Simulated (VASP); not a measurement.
## BeSnTe2 with PBE: from relaxation to properties

Aim: relax BeSnTe2, then compute properties on the relaxed cell. The steps: rough relaxation of the start cell, full relaxation (PBE), single point with fields (PBE), band structure (PBE), total and projected DOS (PBE), volume scan with PBE, fit for PBE, band structure (r2SCAN), bands along the symmetry lines (HSE06), optical spectrum (PBE) and a single point (PBE), changed input. The cell is invented: it takes the structure of COD entry 1537798, SnS (space group 225 there), with some of its atoms replaced by other elements, volume scaled by an estimate. It may not be a known or stable phase.

Calculated with VASP 6.6.1; PBE; plane waves and PAW (Te, Sn_d, Be), in the first sound run; inputs show where later runs differ.

### Step 1. Set-up

Before any relaxation, the start is as follows. It takes space group P4/mmm (No. 123, tetragonal). Conventional cell: a = 4.102 Å, b = 4.102 Å, c = 5.801 Å, α = 90.00°, β = 90.00°, γ = 90.00°. Nearest to Te lie 4 Sn at 2.90 Å and 2 Be at 2.90 Å. Nearest to Te lie 4 Be at 2.90 Å and 2 Sn at 2.90 Å. Sn has 6 Te at 2.90 Å nearest. Nearest to Be lie 6 Te at 2.90 Å. It derives from SnS. it takes the structure of COD entry 1537798, SnS (space group 225 there), with some of its atoms replaced by other elements, volume scaled by an estimate. Farther neighbours and most contacts between anions are not listed.

### Step 2. Rough relaxation of the start cell

The start is only an estimate, so a cheap relaxation brings it near a minimum before any careful run. PBE, the usual starting point, adds the gradient of the density.

File INCAR:

```
SYSTEM = BeSnTe2
PREC = Normal
ENCUT = 400
EDIFF = 1E-05
NELM = 60
ISMEAR = -1
SIGMA = 0.05
LREAL = .FALSE.
ALGO = Fast
GGA = PE
NBANDS = 20
LORBIT = 11
LWAVE = .FALSE.
LCHARG = .FALSE.
KPAR = 2
IBRION = 2
NSW = 40
ISIF = 3
EDIFFG = -0.04
```

File POSCAR:

```
BeSnTe2
1.0
    4.1015780000      0.0000000000      0.0000000000
    0.0000000000      4.1015780000      0.0000000000
    0.0000000000      0.0000000000      5.8005080000
Te Sn Be
2 1 1
Direct
    0.5000000000      0.5000000000      0.5000000000
    0.0000000000      0.0000000000      0.0000000000
    0.0000000000      0.0000000000      0.5000000000
    0.5000000000      0.5000000000      0.0000000000
```

File KPOINTS:

```
Automatic mesh
0
Gamma
4 4 3
0 0 0
```

PAW data sets: Te, Sn_d and Be (PBE family, release 64).

The run is started by

```sh
$ mpirun -np 2 vasp_std
```

What it wrote:

```text
[banner, memory and clock lines left out]
running    2 mpi-ranks, on    1 nodes
 distrk:  each k-point on    1 cores,    2 groups
 distr:  one band on    1 cores,    1 groups

 POSCAR found type information on POSCAR TeSnBe
 POSCAR found :  3 types and       4 ions
 LDA part: xc-table for (Slater+PW92), standard interpolation
 POSCAR, INCAR and KPOINTS ok, starting setup
 FFT: planning ... GRIDC
 FFT: planning ... GRID_SOFT
 FFT: planning ... GRID
 WAVECAR not read
 entering main loop
       N       E                     dE             d eps       ncg     rms          rms(c)
DAV:   1     0.165702252399E+03    0.16570E+03   -0.10610E+04   484   0.122E+03
DAV:   2     0.341795513453E+01   -0.16228E+03   -0.15615E+03   524   0.303E+02
DAV:   3    -0.127411867890E+02   -0.16159E+02   -0.15876E+02   600   0.959E+01
DAV:   4    -0.132456396393E+02   -0.50445E+00   -0.50313E+00   604   0.178E+01
DAV:   5    -0.132612911902E+02   -0.15652E-01   -0.15649E-01   680   0.323E+00    0.836E+00
RMM:   6    -0.132275953439E+02    0.33696E-01   -0.60024E-02   505   0.150E+00    0.507E+00
RMM:   7    -0.132332047365E+02   -0.56094E-02   -0.71367E-02   486   0.133E+00    0.321E-01
RMM:   8    -0.132308769212E+02    0.23278E-02   -0.99049E-03   531   0.853E-01    0.993E-02
RMM:   9    -0.132310299041E+02   -0.15298E-03   -0.16659E-03   639   0.306E-01    0.762E-02
RMM:  10    -0.132310661105E+02   -0.36206E-04   -0.25128E-04   611   0.124E-01    0.553E-02
RMM:  11    -0.132310702776E+02   -0.41670E-05   -0.40300E-05   417   0.565E-02
   1 F= -.13231070E+02 E0= -.13226792E+02  d E =-.132311E+02
 curvature:   0.00 expect dE= 0.000E+00 dE for cont linesearch  0.000E+00
 trial: gam= 0.00000 g(F)=  0.000E+00 g(S)=  0.429E+00 ort = 0.000E+00 (trialstep = 0.100E+01)
 search vector abs. value=  0.429E+00
 bond charge predicted
       N       E                     dE             d eps       ncg     rms          rms(c)
DAV:   1    -0.159952543703E+02   -0.27642E+01   -0.64454E+01   656   0.117E+02    0.937E+00
RMM:   2    -0.139065708916E+02    0.20887E+01   -0.34292E+00   526   0.203E+01    0.420E+00
RMM:   3    -0.133800333649E+02    0.52654E+00   -0.19489E+00   510   0.146E+01    0.671E-01
RMM:   4    -0.133753952363E+02    0.46381E-02   -0.24698E-01   574   0.403E+00    0.710E-01
RMM:   5    -0.133740575400E+02    0.13377E-02   -0.32796E-02   604   0.160E+00    0.659E-01
RMM:   6    -0.133711710553E+02    0.28865E-02   -0.60067E-03   544   0.750E-01    0.134E-01
RMM:   7    -0.133705134320E+02    0.65762E-03   -0.29847E-03   555   0.566E-01    0.102E-01
RMM:   8    -0.133705914675E+02   -0.78036E-04   -0.95864E-04   650   0.274E-01    0.763E-02
RMM:   9    -0.133706024384E+02   -0.10971E-04   -0.10508E-04   518   0.104E-01    0.732E-02
RMM:  10    -0.133706076309E+02   -0.51925E-05   -0.60971E-05   453   0.747E-02
   2 F= -.13370608E+02 E0= -.13367029E+02  d E =-.139537E+00
[...]
3 F= -.13385285E+02 E0= -.13381588E+02  d E =-.154214E+00
[...]
4 F= -.13385247E+02 E0= -.13381560E+02  d E =-.154176E+00
 curvature:  -0.41 expect dE=-0.660E-03 dE for cont linesearch -0.840E-04
 ZBRENT: accuracy reached
 trial: gam= 0.02547 g(F)=  0.000E+00 g(S)=  0.159E-02 ort =-0.933E-02 (trialstep = 0.953E+00)
 search vector abs. value=  0.140E-02
 bond charge predicted
       N       E                     dE             d eps       ncg     rms          rms(c)
DAV:   1    -0.133890389527E+02   -0.37868E-02   -0.95473E-02   576   0.208E+00    0.295E-01
RMM:   2    -0.133869912944E+02    0.20477E-02   -0.39193E-03   520   0.466E-01    0.155E-01
RMM:   3    -0.133859196264E+02    0.10717E-02   -0.17669E-03   511   0.245E-01    0.350E-02
RMM:   4    -0.133859166555E+02    0.29709E-05   -0.26985E-04   542   0.116E-01    0.268E-02
RMM:   5    -0.133859218634E+02   -0.52079E-05   -0.53286E-05   458   0.578E-02
   5 F= -.13385922E+02 E0= -.13382385E+02  d E =-.675259E-03
 trial-energy change:   -0.000675  1 .order   -0.000697   -0.001293   -0.000100
 step:   1.0329(harm=  1.0329)  dis= 0.00000  next Energy=   -13.385947 (dE=-0.701E-03)
 reached required accuracy - stopping structural energy minimisation
```

Wall time 13 s (2 MPI ranks of Intel Xeon Platinum 8375C at 2.90GHz (Ice Lake), shared host); peak memory 0.28 GiB.

The logs omit lines about the potential files and the build; timing stands in the text.

From OUTCAR (step 2):

```text
ion  position               nearest neighbor table
   1  0.500  0.500  0.500-   3 2.90   3 2.90   3 2.90   3 2.90   4 2.90   4 2.90
   2  0.000  0.000  0.000-   4 2.90   4 2.90   4 2.90   4 2.90   3 2.90   3 2.90
   3  0.000  0.000  0.500-   1 2.90   1 2.90   1 2.90   1 2.90   2 2.90   2 2.90
   4  0.500  0.500  0.000-   2 2.90   2 2.90   2 2.90   2 2.90   1 2.90   1 2.90

  LATTYP: Found a simple tetragonal cell.
 ALAT       =     4.1015780000
 C/A-ratio  =     1.4142137490

 Subroutine GETGRP returns: Found 16 space group operations
 (whereof 16 operations were pure point group operations)

The static configuration has the point symmetry D_4h.

 Found     12 irreducible k-points:

   k-points           NKPTS =     12   k-points in BZ     NKDIM =     12   number of bands    NBANDS=     20

   dimension x,y,z NGX =    20 NGY =   20 NGZ =   28
   dimension x,y,z NGXF=    40 NGYF=   40 NGZF=   56

   ENCUT  =  400.0 eV  29.40 Ry    5.42 a.u.   6.69  6.69  9.46*2*pi/ulx,y,z

   NELECT =      28.0000    total number of electrons

 k-points in reciprocal lattice and weights: Automatic mesh
   0.00000000  0.00000000  0.00000000       0.021
   0.25000000  0.00000000  0.00000000       0.083
   0.50000000  0.00000000  0.00000000       0.042
   0.25000000  0.25000000  0.00000000       0.083
   0.50000000  0.25000000  0.00000000       0.083
   0.50000000  0.50000000  0.00000000       0.021
   0.00000000  0.00000000  0.33333333       0.042
   0.25000000  0.00000000  0.33333333       0.167
   0.50000000  0.00000000  0.33333333       0.083
   0.25000000  0.25000000  0.33333333       0.167
   0.50000000  0.25000000  0.33333333       0.167
   0.50000000  0.50000000  0.33333333       0.042

 average (electrostatic) potential at core
       1 -88.3942       2 -88.0210       3-100.8375       4 -35.5374

 E-fermi :   6.4635

 k-point     1 :       0.0000    0.0000    0.0000
  band No.  band energies     occupation
    ...
     11       2.9052      2.00000
     12       4.9181      2.00000
     13       5.2189      2.00000
     14       5.2189      2.00000
     15       5.9041      1.99997
     16       9.0092      0.00000
     17      10.7829      0.00000
     18      10.7829      0.00000
     19      11.1490      0.00000
     20      12.0134      0.00000

 k-point     2 :       0.2500    0.0000    0.0000
  band No.  band energies     occupation
    ...
     10       2.9779      2.00000
     11       3.4563      2.00000
     12       4.1964      2.00000
     13       4.6689      2.00000
     14       5.4907      2.00000
     15       7.7846      0.00000
     16       8.7941      0.00000
     17       8.9223      0.00000
     18      10.7013      0.00000
     19      10.7207      0.00000
    ...

 k-point     3 :       0.5000    0.0000    0.0000
  band No.  band energies     occupation
    ...
     10       2.2262      2.00000
     11       3.0218      2.00000
     12       4.6917      2.00000
     13       5.0854      2.00000
     14       6.3063      1.91741
     15       6.8064      0.00210
     16       7.9582      0.00000
     17       8.9461      0.00000
     18       9.2701      0.00000
     19       9.8046      0.00000
    ...

  Total       -0.0418444     -0.0418444     -0.0653772      0.0000000      0.0000000      0.0000000
  in kB       -0.6265123     -0.6265123     -0.9788544      0.0000000      0.0000000      0.0000000
  external PRESSURE =      -0.7439596 kB  Pullay stress =       0.0000000 kB

  energy-cutoff  :      400.00
  volume of cell :      107.01
      direct lattice vectors                 reciprocal lattice vectors
     4.249314140  0.000000000 -0.000000000     0.235332095  0.000000000  0.000000000
     0.000000000  4.249314140  0.000000000     0.000000000  0.235332095  0.000000000
     0.000000000  0.000000000  5.926263168     0.000000000 -0.000000000  0.168740397

 POSITION                                       TOTAL-FORCE (eV/Angst)
 -----------------------------------------------------------------------------------
      2.12466      2.12466      2.96313         0.000000      0.000000      0.000000
      0.00000      0.00000      0.00000         0.000000      0.000000      0.000000
      0.00000      0.00000      2.96313         0.000000      0.000000      0.000000
      2.12466      2.12466     -0.00000         0.000000      0.000000      0.000000
 -----------------------------------------------------------------------------------
    total drift:                               -0.000000      0.000000      0.000000

  FREE ENERGIE OF THE ION-ELECTRON SYSTEM (eV)
  ---------------------------------------------------
  free  energy   TOTEN  =       -13.3859218634 eV

  energy  without entropy=      -13.3788473298  energy(sigma->0) =      -13.38238460

 reached required accuracy - stopping structural energy minimisation

 total charge
# of ion       s       p       d       tot
------------------------------------------
    1        1.378   1.970   0.040   3.389
    2        1.381   1.951   0.031   3.363
    3        1.313   0.893  10.010  12.216
    4        0.341   0.270   0.000   0.611
--------------------------------------------------
tot          4.414   5.085  10.081  19.579

[... 3 further parts left out ...]
```

CONTCAR:

```
BeSnTe2
   1.00000000000000
     4.2493141403253203    0.0000000000000000   -0.0000000000000000
     0.0000000000000000    4.2493141403253203    0.0000000000000000
     0.0000000000000000    0.0000000000000000    5.9262631677494424
  Te              Sn              Be
     2     1     1
Direct
     0.5000000000000000    0.5000000000000000    0.5000000000000000
     0.0000000000000000    0.0000000000000000    0.0000000000000000
     0.0000000000000000    0.0000000000000000    0.5000000000000000
     0.5000000000000000    0.5000000000000000    0.0000000000000000
```

The k-mesh is coarse for a metal. This relaxation is a rough one on cheap settings, only to bring the start near its minimum. After so large a change of volume the plane waves of the start cell no longer fit, so the final stress carries a basis-set error. The run keeps the 16 symmetry operations of its start, so it cannot find a distortion of lower symmetry.

The steps of the relaxation:

| step | energy less that of the first step (eV) | largest force (eV/Å) | pressure (GPa) | volume (Å³) |
| --- | --- | --- | --- | --- |
| 1 | 0.0000 | 0.0000 | 5.60 | 97.58 |
| 2 | -0.1395 | 0.0000 | -1.50 | 110.12 |
| 3 | -0.1542 | 0.0000 | 0.02 | 106.87 |
| 4 | -0.1542 | 0.0000 | -0.15 | 107.06 |
| 5 | -0.1549 | 0.0000 | -0.07 | 107.01 |

| conventional cell, symmetrised | before | after | change |
| --- | --- | --- | --- |
| a (Å) | 4.102 | 4.249 | +3.6 % |
| b (Å) | 4.102 | 4.249 | +3.6 % |
| c (Å) | 5.801 | 5.926 | +2.2 % |
| volume (Å³/atom) | 24.40 | 26.75 | +9.7 % |

The relaxed structure:

```cif
data_structure
_symmetry_space_group_name_H-M 'P 1'
_symmetry_Int_Tables_number 1
_cell_length_a 4.2493
_cell_length_b 4.2493
_cell_length_c 5.9263
_cell_angle_alpha 90.000
_cell_angle_beta 90.000
_cell_angle_gamma 90.000
_cell_volume 107.01
loop_
_atom_site_label
_atom_site_type_symbol
_atom_site_fract_x
_atom_site_fract_y
_atom_site_fract_z
_atom_site_occupancy
Te1 Te 0.50000 0.50000 0.50000 1
Te2 Te 0.00000 0.00000 0.00000 1
Sn3 Sn 0.00000 0.00000 0.50000 1
Be4 Be 0.50000 0.50000 0.00000 1
```

Numbers from this step:

```
electrons                       : 28
bands                           : 20
irreducible k-points            : 12
symmetry operations             : 16
free energy (TOTEN)             : -13.39 eV
energy at zero smearing         : -13.38 eV
Fermi energy                    : 6.463 eV
pressure                        : -0.07440 GPa
metallic                        : yes
SCF cycles over all ionic steps : 38
```

It ends with forces that vanish by symmetry and a pressure of -0.07 GPa.

[end of part 1 of 6]

[Lines on the potential files, build, host, timing and source positions are cut from VASP's logs without a mark.]

[Logs are printed without paths, hosts, clocks, repeated set-up lines and the standing remarks that a program may print on its own settings, such as how far it seeks lower states.]

[Hosts, paths, dates, database ids (printed as entryN), source tags and the programs' standing remarks are cut or masked in the printed files.]

[A measured line is paired with the nearest computed mode of its activity, which favours agreement.]

[In band tables of VASP the shares of atoms and orbitals are scaled to a sum of 1 inside the atoms' spheres.]
